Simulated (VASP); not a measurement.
These are SCAN meta-GGA, VASP's PBE PAW potentials (set 64) (plane waves; VASP) values and carry that method's errors.

VASP ran on this input.

**KPOINTS**
```
kpoints
0
G
1 1 1
```

**INCAR**
```
! general
SYSTEM  = Ba atom
PREC    = Normal
ENCUT   = 520   ! plane-wave cut-off (eV)
LREAL   = .FALSE.
LASPH   = .TRUE.   ! aspherical one-centre terms
ISYM    = 0

! electronic loop
EDIFF   = 1E-6   ! SCF stop (eV)
NELM    = 200   ! most electronic steps
ALGO    = All
LMAXMIX = 4   ! l cut-off of mixed one-centre charges
LMIXTAU = .TRUE.

! smearing
ISMEAR  = 0   ! Gaussian
SIGMA   = 0.01   ! width (eV)

! functional
METAGGA = SCAN

! spin
ISPIN   = 2
MAGMOM  = 0
NUPDOWN = 0

! output
LWAVE   = .FALSE.
LCHARG  = .FALSE.
LORBIT  = 10
```

File POSCAR:
```
Ba atom
1
   12.0000000000     0.0000000000     0.0000000000
    0.0000000000    12.5000000000     0.0000000000
    0.0000000000     0.0000000000    13.0000000000
Ba
1
Direct
  0.0000000000   0.0000000000   0.0000000000
```

POTCAR, in this order: Ba_sv (PBE.64 set). Program: vasp_gam. Read from the step before: WAVECAR.

What VASP printed:

**OUTCAR**
```
 ion  position               nearest neighbor table
   1  0.000  0.000  0.000-
 Subroutine IBZKPT returns following result:
 Found      1 irreducible k-points:

 Following reciprocal coordinates:
            Coordinates               Weight
  0.000000  0.000000  0.000000      1.000000
   k-points           NKPTS =      1   k-points in BZ     NKDIM =      1   number of bands    NBANDS=      9
   number of dos      NEDOS =    301   number of ions     NIONS =      1
   total plane-waves  NPLWV = 392000
   dimension x,y,z NGX =    70 NGY =   70 NGZ =   80
   dimension x,y,z NGXF=   140 NGYF=  140 NGZF=  160
   ions per type =               1
   PREC   = normal    normal or accurate (medium, high low for compatibility)
   ISTART =      1    job   : 0-new  1-cont  2-samecut
   ICHARG =      0    charge: 1-file 2-atom 10-const
   ISPIN  =      2    spin polarized calculation?
   LNONCOLLINEAR =      F non collinear calculations
   LSORBIT =      F    spin-orbit coupling
   INIWAV =      1    electr: 0-lowe 1-rand  2-diag
   ENCUT  =  520.0 eV  38.22 Ry    6.18 a.u.  22.31 23.24 24.17*2*pi/ulx,y,z
   NELM   =    200;   NELMIN=  2; NELMDL=  0     # of ELM steps
   EDIFF  = 0.1E-05   stopping-criterion for ELM
   LREAL  =      F    real-space projection
...
```

OSZICAR:
```
       N       E                     dE             d eps       ncg     rms           ort
SDA:   1    -0.374669719377E+02   -0.37467E+02    0.00000E+00     9   0.102E+00   0.000E+00
CGA:   2    -0.375053263405E+02   -0.38354E-01   -0.38278E-01     9   0.636E-01   0.447E-03
CGA:   3    -0.375163449680E+02   -0.11019E-01   -0.11001E-01     9   0.110E-01  -0.342E-03
CGA:   4    -0.375179819443E+02   -0.16370E-02   -0.16333E-02     9   0.247E-02  -0.486E-04
CGA:   5    -0.375186559055E+02   -0.67396E-03   -0.66729E-03     9   0.154E-02   0.104E-03
CGA:   6    -0.375190272033E+02   -0.37130E-03   -0.36959E-03     9   0.537E-03   0.804E-04
CGA:   7    -0.375191746035E+02   -0.14740E-03   -0.14651E-03     9   0.222E-03   0.163E-04
CGA:   8    -0.375192327375E+02   -0.58134E-04   -0.58017E-04     9   0.544E-04   0.267E-05
CGA:   9    -0.375192445405E+02   -0.11803E-04   -0.11861E-04     9   0.144E-04   0.720E-05
SDA:  10    -0.375192476053E+02   -0.30648E-05   -0.31840E-05     9   0.468E-05   0.596E-05
SDA:  11    -0.375192487363E+02   -0.11310E-05   -0.10986E-05     9   0.192E-05   0.190E-05
SDA:  12    -0.375192494224E+02   -0.68610E-06   -0.60826E-06     9   0.112E-05   0.918E-06
   1 F= -.37519249E+02 E0= -.37519249E+02  d E =-.101163E-49  mag=     0.0000
```

**OUTCAR**
```
------------------------ aborting loop because EDIFF is reached ----------------------------------------
  FORCE on cell =-STRESS in cart. coord.  units (eV):
  Direction    XX          YY          ZZ          XY          YZ          ZX
  --------------------------------------------------------------------------------------
  Total       -0.0951137     -0.0720898     -0.0568295     -0.0000023     -0.0000476     -0.0000202
  in kB       -0.0781482     -0.0592311     -0.0466928     -0.0000019     -0.0000391     -0.0000166
  external PRESSURE =      -0.0613574 kB  Pullay stress =       0.0000000 kB
  volume of cell :     1950.00
      direct lattice vectors                 reciprocal lattice vectors
    12.000000000  0.000000000  0.000000000     0.083333333  0.000000000  0.000000000
     0.000000000 12.500000000  0.000000000     0.000000000  0.080000000  0.000000000
     0.000000000  0.000000000 13.000000000     0.000000000  0.000000000  0.076923077
 POSITION                                       TOTAL-FORCE (eV/Angst)
 -----------------------------------------------------------------------------------
      0.00000      0.00000      0.00000        -0.000000      0.000000      0.000001
 -----------------------------------------------------------------------------------
    total drift:                               -0.000000      0.000000      0.000001
  FREE ENERGIE OF THE ION-ELECTRON SYSTEM (eV)
  ---------------------------------------------------
  free  energy   TOTEN  =       -37.5192494224 eV

  energy  without entropy=      -37.5192494224  energy(sigma->0) =      -37.51924942

 total charge

# of ion       s       p       d       tot
------------------------------------------
    1        2.150   5.551   0.000   7.701

 magnetization (x)

# of ion       s       p       d       tot
------------------------------------------
    1        0.000   0.000  -0.000   0.000
```
(Selected blocks of OUTCAR.)

The atom is in its closed-shell 6s² singlet, which is barium's ground state.

The cell is a free atom in a box.
